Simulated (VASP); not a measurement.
Here is the system:

```yaml
crystal:
  lattice:
    - [4.51296, 0.00000, 0.00000]
    - [-2.25648, 3.90834, 0.00000]
    - [0.00000, 0.00000, 5.26731]
  atoms:
    - { symbol: Na, position: [0.33333, 0.66667, 0.72013] }
    - { symbol: Na, position: [0.66667, 0.33333, 0.27987] }
    - { symbol: Pd, position: [0.00000, 0.00000, 0.00000] }
    - { symbol: C, position: [0.00000, 0.00000, 0.62040] }
    - { symbol: C, position: [0.00000, 0.00000, 0.37960] }
```

Method: PBE GGA, VASP's PBE PAW potentials (set 64) (plane waves; VASP). Run with 500 eV cut-off, Gaussian smearing of 0.050 eV, potentials Na_pv Pd C.

Question: Give the energies of bands 8 to 19 at the high-symmetry points, in eV from the valence-band maximum.

Answer: 
```json
[
 {"band": "8", "Γ": "-5.23", "M": "-5.15", "K": "-5.14", "A": "-7.18", "L": "-7.05", "H": "-7.04"},
 {"band": "9", "Γ": "-4.99", "M": "-4.80", "K": "-4.78", "A": "-3.29", "L": "-3.86", "H": "-3.67"},
 {"band": "10", "Γ": "-2.33", "M": "-3.27", "K": "-2.98", "A": "-3.29", "L": "-3.37", "H": "-3.67"},
 {"band": "11", "Γ": "-2.33", "M": "-2.48", "K": "-2.98", "A": "-2.37", "L": "-2.08", "H": "-2.04"},
 {"band": "12", "Γ": "-2.01", "M": "-2.08", "K": "-2.01", "A": "-1.93", "L": "-1.40", "H": "-1.14"},
 {"band": "13", "Γ": "-1.89", "M": "-1.91", "K": "-2.01", "A": "-1.17", "L": "-0.93", "H": "-1.14"},
 {"band": "14", "Γ": "-1.89", "M": "-1.42", "K": "-1.09", "A": "-1.17", "L": "-0.47", "H": "-0.44"},
 {"band": "15", "Γ": "-1.18", "M": "-0.93", "K": "-1.09", "A": "0.00", "L": "-0.26", "H": "-0.19"},
 {"band": "16", "Γ": "-1.18", "M": "-0.23", "K": "-0.13", "A": "0.00", "L": "-0.06", "H": "-0.19"},
 {"band": "17", "Γ": "4.26", "M": "2.67", "K": "3.46", "A": "3.59", "L": "0.83", "H": "1.69"},
 {"band": "18", "Γ": "6.00", "M": "4.83", "K": "3.46", "A": "3.63", "L": "3.14", "H": "1.69"},
 {"band": "19", "Γ": "6.00", "M": "5.49", "K": "5.32", "A": "3.63", "L": "5.30", "H": "6.04"}
]
```

The gap is indirect, 0.83 eV, from the valence maximum at A to the conduction minimum at L.

The structure comes from a computed database's Na2PdC2 entry (P-3m1); how it stands against other phases isn't given here. It was relaxed first.
